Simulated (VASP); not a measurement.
GaAs (zinc blende):

```
CELL_PARAMETERS angstrom
      0.00000     2.82500     2.82500
      2.82500     0.00000     2.82500
      2.82500     2.82500     0.00000
ATOMIC_POSITIONS crystal
  Ga 0.00000 0.00000 0.00000
  As 0.25000 0.25000 0.25000
```

The lowest empty band near Γ, direction [110], from mBJ (TB09) with spin-orbit coupling in VASP (PAW); its two spin partners are averaged. The gap over the points computed is 1.51 eV, and the next band on that side lies 2.48 eV away at the edge.

Settings: 400 eV cut-off, 9×9×9 Γ-centred mesh, Gaussian smearing of 0.050 eV, potentials Ga_d As.

```tsv
distance from the edge in k (1/Å)	distance in energy (meV)
0.012	6.2
0.018	13.9
0.025	26.5
0.035	50.8
0.050	99.3
0.070	181.5
```

Problem. Fit E(1 + αE) = ħ²k²/2m* (ħ²/2m0 = 3.810 eV Å²) and predict the row at 0.095 1/Å.

Solution. Least squares on the energies gives the electron mass m* = 0.088 m0 and α = 0.96 per eV, and so 303.9 meV. The run gave 301.2 meV, -2.7 meV from the fit. A gap close to the measured one doesn't make the mass right: mBJ tends to give too heavy electron masses at Γ in such semiconductors.

Left out are points under 3 meV from the edge, since the levels carry 0.1 meV, and points farther than half the way to the next band.

The compound is GaAs in the zinc blende structure. The cell was not relaxed at this level.
